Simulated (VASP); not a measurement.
Level of theory: revTPSS meta-GGA, VASP's PBE PAW potentials (set 64) (plane waves; VASP 6.6.1).

The input files of a VASP run:

### INCAR
```
SYSTEM = PbO
PREC = Accurate; ENCUT = 520; LREAL = .FALSE.
LASPH = .TRUE.
EDIFF = 1E-6; NELM = 100; ALGO = Normal
LMAXMIX = 4; LMIXTAU = .TRUE.
ISMEAR = 0; SIGMA = 0.05
METAGGA = RTPSS
IBRION = 2; NSW = 60; ISIF = 3
EDIFFG = -0.02
LWAVE = .FALSE.; LCHARG = .FALSE.
```

KPOINTS:
```
Automatic mesh
0
Gamma
5 5 4
0 0 0
```

POSCAR:
```
PbO
1.0
  4.0237899319   0.0000000000   0.0000000000
  0.0000000000   4.0237899319   0.0000000000
  0.0000000000   0.0000000000   5.0512301795
Pb O
2 2
Cartesian
  2.0118949659   0.0000000000   3.8604083428
  0.0000000000   2.0118949659   1.1908218367
  2.0118949659   2.0118949659   0.0000000000
  0.0000000000   0.0000000000   0.0000000000
```

POTCAR, in this order: Pb_d O (PBE.64 set). Program: vasp_std.

Without a dispersion term in the relaxation, distances and binding between the weakly bound layers, chains or molecules are unreliable, and so is what depends on them.

Problem. What does the run give for the energy per atom (σ→0)?

Solution. 
```
Property                       Result
---------------------  --------------
energy per atom (σ→0)  15758 meV/atom
```

**OSZICAR**
```
...
DAV:  16     0.630340210430E+02   -0.25099E-02   -0.31087E-02  1272   0.118E+00    0.141E-01
DAV:  17     0.630334377616E+02   -0.58328E-03   -0.21170E-03  1112   0.432E-01    0.862E-02
DAV:  18     0.630335226225E+02    0.84861E-04   -0.11763E-03  1288   0.228E-01    0.567E-03
DAV:  19     0.630334581292E+02   -0.64493E-04   -0.89490E-05  1072   0.846E-02    0.634E-03
DAV:  20     0.630334614507E+02    0.33215E-05   -0.11871E-05  1008   0.383E-02    0.268E-03
DAV:  21     0.630334529022E+02   -0.85485E-05   -0.43098E-06   848   0.194E-02    0.310E-03
DAV:  22     0.630334523251E+02   -0.57711E-06   -0.28315E-06   664   0.155E-02
   1 F= 0.63033452E+02 E0= 0.63033452E+02  d E =0.630335E+02
```

The compound is PbO in the litharge structure. It was relaxed first. The start is the result of an earlier pass. The positive energy doesn't mean that the solid is unbound: VASP counts from the PBE reference atoms of its potentials, so under revTPSS only differences between runs with the same functional and potentials have meaning.
